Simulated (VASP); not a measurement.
Output of a VASP run:

File OSZICAR:
```
       N       E                     dE             d eps       ncg     rms          rms(c)
DAV:   1    -0.105273011908E+02   -0.10527E+02   -0.26955E+03   320   0.708E+02
DAV:   2    -0.252443593457E+02   -0.14717E+02   -0.14349E+02   440   0.701E+01
DAV:   3    -0.255470271917E+02   -0.30267E+00   -0.30267E+00   440   0.107E+01
DAV:   4    -0.255482136984E+02   -0.11865E-02   -0.11865E-02   440   0.652E-01
DAV:   5    -0.255482165980E+02   -0.28996E-05   -0.28996E-05   472   0.352E-02    0.553E+00
DAV:   6    -0.199841676463E+02    0.55640E+01   -0.23006E+00   320   0.135E+01    0.287E+00
DAV:   7    -0.203568420172E+02   -0.37267E+00   -0.10610E+00   328   0.908E+00    0.135E+00
DAV:   8    -0.203015703740E+02    0.55272E-01   -0.38707E-01   320   0.725E+00    0.596E-01
DAV:   9    -0.202751482731E+02    0.26422E-01   -0.10416E-01   376   0.276E+00    0.763E-01
DAV:  10    -0.203107298879E+02   -0.35582E-01   -0.77830E-02   320   0.195E+00    0.156E-01
DAV:  11    -0.203155057861E+02   -0.47759E-02   -0.45455E-03   352   0.741E-01    0.112E-01
DAV:  12    -0.203162541942E+02   -0.74841E-03   -0.94438E-03   336   0.980E-01    0.591E-02
DAV:  13    -0.203169033868E+02   -0.64919E-03   -0.24505E-03   320   0.481E-01    0.354E-02
DAV:  14    -0.203168923260E+02    0.11061E-04   -0.11530E-04   368   0.135E-01    0.134E-02
DAV:  15    -0.203169560528E+02   -0.63727E-04   -0.86746E-05   328   0.953E-02    0.448E-03
DAV:  16    -0.203169596015E+02   -0.35487E-05   -0.85697E-06   336   0.429E-02    0.236E-03
DAV:  17    -0.203169572691E+02    0.23324E-05   -0.58186E-06   328   0.389E-02    0.119E-03
DAV:  18    -0.203169625331E+02   -0.52640E-05   -0.13196E-06   368   0.193E-02    0.198E-04
DAV:  19    -0.203169604252E+02    0.21079E-05   -0.13093E-07   344   0.637E-03    0.216E-04
DAV:  20    -0.203169611588E+02   -0.73362E-06   -0.95346E-09   224   0.142E-03    0.164E-04
DAV:  21    -0.203169608915E+02    0.26731E-06   -0.27274E-09   184   0.653E-04    0.492E-05
DAV:  22    -0.203169610309E+02   -0.13944E-06   -0.42875E-10   184   0.287E-04    0.271E-05
DAV:  23    -0.203169610091E+02    0.21788E-07   -0.79383E-11   168   0.889E-05
   1 F= -.20316961E+02 E0= -.20316961E+02  d E =0.000000E+00
       N       E                     dE             ncg
       N       E                     dE             ncg
       N       E                     dE             ncg
```

**OUTCAR**
```
------------------------ aborting loop because EDIFF is reached ----------------------------------------
  FORCE on cell =-STRESS in cart. coord.  units (eV):
  Direction    XX          YY          ZZ          XY          YZ          ZX
  --------------------------------------------------------------------------------------
  Total        0.0120532      0.0120532      0.0120532      0.0000000      0.0000000      0.0000000
  in kB        0.3073180      0.3073180      0.3073180      0.0000000      0.0000000      0.0000000
  external PRESSURE =       0.3073180 kB  Pullay stress =       0.0000000 kB
  volume of cell :       62.84
      direct lattice vectors                 reciprocal lattice vectors
     0.000000000  3.155476405  3.155476405    -0.158454679  0.158454679  0.158454679
     3.155476405  0.000000000  3.155476405     0.158454679 -0.158454679  0.158454679
     3.155476405  3.155476405  0.000000000     0.158454679  0.158454679 -0.158454679
 POSITION                                       TOTAL-FORCE (eV/Angst)
 -----------------------------------------------------------------------------------
      1.57774      1.57774      1.57774        -0.000000      0.000000     -0.000000
      4.73321      4.73321      4.73321         0.000000      0.000000      0.000000
      0.00000      0.00000      0.00000        -0.000000     -0.000000     -0.000000
 -----------------------------------------------------------------------------------
    total drift:                               -0.000000      0.000000      0.000000
  FREE ENERGIE OF THE ION-ELECTRON SYSTEM (eV)
  ---------------------------------------------------
  free  energy   TOTEN  =       -20.3169610091 eV

  energy  without entropy=      -20.3169610091  energy(sigma->0) =      -20.31696101

 total charge

# of ion       s       p       d       tot
------------------------------------------
    1        0.179   0.145   0.024   0.349
    2        0.179   0.145   0.024   0.349
    3        0.738   1.003   0.000   1.741
--------------------------------------------------
tot          1.095   1.294   0.049   2.438

 Electric field gradients after diagonalization (V/A^2)
 (convention: |V_zz| > |V_xx| > |V_yy|)
----------------------------------------------------------------------
 ion       V_xx      V_yy      V_zz     asymmetry (V_yy - V_xx)/ V_zz
----------------------------------------------------------------------
   1       0.000     0.000    -0.000       0.000
   2       0.000     0.000    -0.000       0.000
   3      -0.000    -0.000     0.000       0.000
```
(Selected blocks of OUTCAR.)

File POSCAR:
```
Mg2Si
1
   -0.0000000000     3.1554764053     3.1554764053
    3.1554764053    -0.0000000000     3.1554764053
    3.1554764053     3.1554764053    -0.0000000000
Mg Si
2 1
Direct
  0.2500000000   0.2500000000   0.2500000000
  0.7500000000   0.7500000000   0.7500000000
  0.0000000000   1.0000000000   0.0000000000
```

Reconstruct the remaining input files.

Several could match; the one computed here: the input of the run itself, MS2 meta-GGA, plane waves, VASP's PBE PAW potentials (set 64).

KPOINTS:
```
Automatic mesh
0
Gamma
7 7 7
0 0 0
```

### INCAR
```
SYSTEM = Mg2Si
PREC = Accurate
ENCUT = 520
EDIFF = 1E-7
NELM = 100
ALGO = Normal
LREAL = .FALSE.
LASPH = .TRUE.
ISMEAR = -5
METAGGA = MS2
LMIXTAU = .TRUE.
LWAVE = .FALSE.
LCHARG = .FALSE.
LORBIT = 11
NEDOS = 601
ISIF = 2
LEFG = .TRUE.
```

File KPOINTS_OPT:
```
k-points along high-symmetry lines
10
Line-mode
Reciprocal
  0.000000   0.000000   0.000000 ! GAMMA
  0.500000   0.000000   0.500000 ! X

  0.500000   0.000000   0.500000 ! X
  0.625000   0.250000   0.625000 ! U

  0.375000   0.375000   0.750000 ! K
  0.000000   0.000000   0.000000 ! GAMMA

  0.000000   0.000000   0.000000 ! GAMMA
  0.500000   0.500000   0.500000 ! L

  0.500000   0.500000   0.500000 ! L
  0.500000   0.250000   0.750000 ! W

  0.500000   0.250000   0.750000 ! W
  0.500000   0.000000   0.500000 ! X
```

POTCAR, in this order: Mg Si (PBE.64 set). Program: vasp_std.

The compound is Mg2Si in the antifluorite structure. It was relaxed first.
